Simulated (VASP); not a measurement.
# Driving VASP from ASE on Al2Pt

Do ASE scripts that read Al2Pt from different structure formats give one answer, and do several routes find one equilibrium volume? All runs use r2SCAN. Left out of this account: 1 further run (self-consistent run: a reference on another mesh). The start is a cell from a database of measured crystal structures.

Method: r2SCAN; plane waves and PAW (Al, Pt), in VASP 6.6.1.

The database entry behind the starting cell differs from later determinations by our own check (0.1 to 0.3 % short, probably kX units), so it need not match the best structure at ambient conditions.

**1. Set-up**

It takes space group Fm-3m (No. 225, cubic). Conventional cell: a = 5.910 Å, b = 5.910 Å, c = 5.910 Å, α = 90.00°, β = 90.00°, γ = 90.00°. Nearest to Al lie 4 Pt at 2.56 Å. Pt has 8 Al at 2.56 Å nearest. Farther neighbours are not listed.

**2. Total energy, forces and stress (r2SCAN, through ASE)**

A single point through ASE, with the structure read from a POSCAR.

File run.py:

```python
import numpy as np
from ase.calculators.vasp import Vasp
from ase.io import read
from ase.dft.bandgap import bandgap

atoms = read('structure.vasp')

calc = Vasp(
    xc='r2scan',
    pp='PBE',
    prec='Accurate',
    encut=400,
    ediff=1e-06,
    nelm=100,
    ismear=-1,
    sigma=0.05,
    lreal=False,
    algo='Normal',
    lasph=True,
    nbands=14,
    lorbit=11,
    lwave=False,
    lcharg=False,
    kpar=4,
    isif=2,
    pp_version='64',
    setups={'Al': '', 'Pt': ''},
    kpts=(9, 9, 9),
    gamma=True,
    txt='vasp.out',
)
atoms.calc = calc

print("energy (eV):", round(atoms.get_potential_energy(), 6))
print("Fermi level (eV):", round(calc.get_fermi_level(), 4))
print("forces (eV/A):")
print(np.round(atoms.get_forces(), 4))
print("stress (GPa, Voigt, tension positive):", np.round(atoms.get_stress() * 160.21766, 3))
gap, p1, p2 = bandgap(calc, direct=False)
print("gap on the mesh (eV):", round(gap, 4))
```

File structure.vasp:

```
Al2Pt
1.0
    0.0000000000      2.9550000000      2.9550000000
    2.9550000000      0.0000000000      2.9550000000
    2.9550000000      2.9550000000      0.0000000000
Al Pt
2 1
Direct
    0.2500000000      0.2500000000      0.2500000000
    0.7500000000      0.7500000000      0.7500000000
    0.0000000000      0.0000000000      0.0000000000
```

Potentials, in the order of the species: Al and Pt (PBE family, release 64).

Command:

```bash
export ASE_VASP_COMMAND="mpirun -np 4 vasp_std"
python run.py
```

Output:

```text
energy (eV): -67.918128
Fermi level (eV): 7.8755
forces (eV/A):
[[-0. -0. -0.]
 [ 0.  0.  0.]
 [ 0.  0.  0.]]
stress (GPa, Voigt, tension positive): [ 0.757  0.757  0.757 -0.     0.    -0.   ]
gap on the mesh (eV): 0.0
```

Wall time 12 s (4 MPI ranks of Intel Xeon 6975P-C (Granite Rapids), shared host); peak memory 0.61 GiB; 43 s of CPU time.

Lines that name or quote the potential files are left out of all logs, and their timing lines are given in words.

The INCAR that ASE wrote:

```
ENCUT = 400.000000
SIGMA = 0.050000
EDIFF = 1.00e-06
ALGO = Normal
METAGGA = R2SCAN
PREC = Accurate
ISIF = 2
ISMEAR = -1
KPAR = 4
LORBIT = 11
NBANDS = 14
NELM = 100
LASPH = .TRUE.
LCHARG = .FALSE.
LWAVE = .FALSE.
LREAL = .FALSE.
```

The KPOINTS that ASE wrote:

```
KPOINTS created by Atomic Simulation Environment
0
Gamma
9 9 9
0 0 0
```

VASP's own log, vasp.out:

```text
[banner, memory and clock lines left out]
running    4 mpi-ranks, on    1 nodes
 distrk:  each k-point on    1 cores,    4 groups
 distr:  one band on    1 cores,    1 groups

 POSCAR found type information on POSCAR AlPt
 POSCAR found :  2 types and       3 ions
|                                                                             |
|               ----> ADVICE to this user running VASP <----                  |
|                                                                             |
|     You enforced a specific xc type in the INCAR file but a different       |
|     [... a line on the potential file left out ...]
|     I HOPE YOU KNOW WHAT YOU ARE DOING!                                     |
|                                                                             |

 LDA part: xc-table for (None), standard interpolation
 POSCAR, INCAR and KPOINTS ok, starting setup
 FFT: planning ... GRIDC
 FFT: planning ... GRID_SOFT
 FFT: planning ... GRID
 WAVECAR not read
 entering main loop
       N       E                     dE             d eps       ncg     rms          rms(c)
DAV:   1    -0.159403256252E+02   -0.15940E+02   -0.60497E+03  1036   0.811E+02
DAV:   2    -0.706359429679E+02   -0.54696E+02   -0.49106E+02  1174   0.157E+02
DAV:   3    -0.718725991461E+02   -0.12367E+01   -0.12286E+01  1274   0.225E+01
DAV:   4    -0.718823312877E+02   -0.97321E-02   -0.97314E-02  1112   0.240E+00
DAV:   5    -0.718825133591E+02   -0.18207E-03   -0.18207E-03  1310   0.340E-01    0.948E+00
DAV:   6    -0.680073831663E+02    0.38751E+01   -0.29918E+00  1088   0.166E+01    0.362E+00
DAV:   7    -0.679249945673E+02    0.82389E-01   -0.23929E-01  1082   0.480E+00    0.212E+00
DAV:   8    -0.679227352448E+02    0.22593E-02   -0.36334E-02  1064   0.145E+00    0.444E-01
DAV:   9    -0.679214745168E+02    0.12607E-02   -0.13342E-02  1256   0.118E+00    0.214E-01
DAV:  10    -0.679214708522E+02    0.36646E-05   -0.58558E-04  1070   0.221E-01    0.785E-02
DAV:  11    -0.679214600861E+02    0.10766E-04   -0.98555E-05  1286   0.745E-02    0.122E-02
DAV:  12    -0.679214645142E+02   -0.44280E-05   -0.16559E-06  1040   0.120E-02    0.594E-03
DAV:  13    -0.679214616094E+02    0.29048E-05   -0.49532E-07   700   0.680E-03    0.105E-03
DAV:  14    -0.679214617637E+02   -0.15425E-06   -0.40748E-08   544   0.164E-03
   1 F= -.67921462E+02 E0= -.67918128E+02  d E =-.666678E-02
```

Parts of OUTCAR (step 2):

```text
ion  position               nearest neighbor table
   1  0.250  0.250  0.250-   3 2.56   3 2.56   3 2.56   3 2.56   2 2.96   2 2.96   2 2.96   2 2.96
                             2 2.96   2 2.96
   2  0.750  0.750  0.750-   3 2.56   3 2.56   3 2.56   3 2.56   1 2.96   1 2.96   1 2.96   1 2.96
                             1 2.96   1 2.96
   3  0.000  0.000  0.000-   2 2.56   2 2.56   2 2.56   1 2.56   2 2.56   1 2.56   1 2.56   1 2.56

  LATTYP: Found a face centered cubic cell.
 ALAT       =     5.9100000000

 Subroutine GETGRP returns: Found 48 space group operations
 (whereof 48 operations were pure point group operations)

The static configuration has the point symmetry O_h .

 Found     35 irreducible k-points:

   k-points           NKPTS =     35   k-points in BZ     NKDIM =     35   number of bands    NBANDS=     14

   dimension x,y,z NGX =    28 NGY =   28 NGZ =   28
   dimension x,y,z NGXF=    56 NGYF=   56 NGZF=   56

   ENCUT  =  400.0 eV  29.40 Ry    5.42 a.u.   6.81  6.81  6.81*2*pi/ulx,y,z

   NELECT =      16.0000    total number of electrons

 k-points in reciprocal lattice and weights: KPOINTS created by Atomic Simulation Env
   0.00000000  0.00000000  0.00000000       0.001
   0.11111111  0.00000000  0.00000000       0.011
   0.22222222  0.00000000  0.00000000       0.011
   0.33333333  0.00000000  0.00000000       0.011
   0.44444444  0.00000000  0.00000000       0.011
   0.11111111  0.11111111  0.00000000       0.008
   0.22222222  0.11111111  0.00000000       0.033
   0.33333333  0.11111111  0.00000000       0.033
   0.44444444  0.11111111  0.00000000       0.033
[...]
-0.33333333  0.44444444  0.11111111       0.033
  -0.33333333  0.44444444  0.22222222       0.033

 average (electrostatic) potential at core
       1 -75.3838       2 -75.3838       3 -72.0545

 E-fermi :   7.8755

 k-point     1 :       0.0000    0.0000    0.0000
  band No.  band energies     occupation
    ...
      2       2.4710      2.00000
      3       2.4710      2.00000
      4       2.4710      2.00000
      5       3.8868      2.00000
      6       3.8868      2.00000
      7      11.4642      0.00000
      8      11.7661      0.00000
      9      11.7661      0.00000
     10      11.7661      0.00000
     11      13.5741      0.00000
    ...

 k-point     2 :       0.1111    0.0000    0.0000
  band No.  band energies     occupation
    ...
      2       2.3748      2.00000
      3       2.5310      2.00000
      4       2.5310      2.00000
      5       3.8681      2.00000
      6       3.8681      2.00000
      7       9.8732      0.00000
      8      11.2987      0.00000
      9      11.2987      0.00000
     10      11.6893      0.00000
     11      14.0893      0.00000
    ...

 k-point     3 :       0.2222    0.0000    0.0000
  band No.  band energies     occupation
    ...
      3       2.6683      2.00000
      4       2.6683      2.00000
      5       3.8619      2.00000
      6       3.8619      2.00000
      7       7.4521      1.99958
      8      10.3990      0.00000
      9      10.3990      0.00000
     10      12.0826      0.00000
     11      13.7936      0.00000
     12      13.7936      0.00000
    ...

  Total       -0.2438738     -0.2438738     -0.2438738     -0.0000000      0.0000000     -0.0000000
  in kB       -7.5713506     -7.5713506     -7.5713506     -0.0000000      0.0000000     -0.0000000
  external PRESSURE =      -7.5713506 kB  Pullay stress =       0.0000000 kB

  energy-cutoff  :      400.00
  volume of cell :       51.61
      direct lattice vectors                 reciprocal lattice vectors
     0.000000000  2.955000000  2.955000000    -0.169204738  0.169204738  0.169204738
     2.955000000  0.000000000  2.955000000     0.169204738 -0.169204738  0.169204738
     2.955000000  2.955000000  0.000000000     0.169204738  0.169204738 -0.169204738

 POSITION                                       TOTAL-FORCE (eV/Angst)
 -----------------------------------------------------------------------------------
      1.47750      1.47750      1.47750        -0.000000     -0.000000     -0.000000
      4.43250      4.43250      4.43250         0.000000      0.000000      0.000000
      0.00000      0.00000      0.00000         0.000000      0.000000      0.000000
 -----------------------------------------------------------------------------------
    total drift:                               -0.000000     -0.000000      0.000000

  FREE ENERGIE OF THE ION-ELECTRON SYSTEM (eV)
  ---------------------------------------------------
  free  energy   TOTEN  =       -67.9214617637 eV

  energy  without entropy=      -67.9147949790  energy(sigma->0) =      -67.91812837

 total charge
# of ion       s       p       d       tot
------------------------------------------
    1        0.397   0.377   0.000   0.774
    2        0.397   0.377   0.000   0.774
    3        0.834   0.737   8.157   9.728
--------------------------------------------------
tot          1.628   1.491   8.157  11.276

[... 3 further parts left out ...]
```

The PAW data sets were made with PBE, which is usual practice but a small mismatch for other functionals.

Numbers from this step:

```yaml
scf_cycles: 14
electrons: 16
bands: 14
irreducible_k_points: 35
symmetry_operations: 48
free_energy_toten: -67.9215 eV
energy_at_zero_smearing: -67.9181 eV
fermi_energy: 7.875 eV
pressure: -0.7571 GPa
metallic: yes
```

The pressure is -0.76 GPa and the largest force 0.000 eV/Å, so the cell is not at a minimum at these settings.

[end of part 1 of 4]

[Lines on the potential files, build, host, timing and source positions are cut from VASP's logs without a mark.]

[Logs are printed without paths, hosts, clocks, repeated set-up lines and the standing remarks that a program may print on its own settings, such as how far it seeks lower states.]

[Hosts, paths, dates, database ids (printed as entryN), source tags and the programs' standing remarks are cut or masked in the printed files.]

[A measured line is paired with the nearest computed mode of its activity, which favours agreement.]

[In band tables of VASP the shares of atoms and orbitals are scaled to a sum of 1 inside the atoms' spheres.]
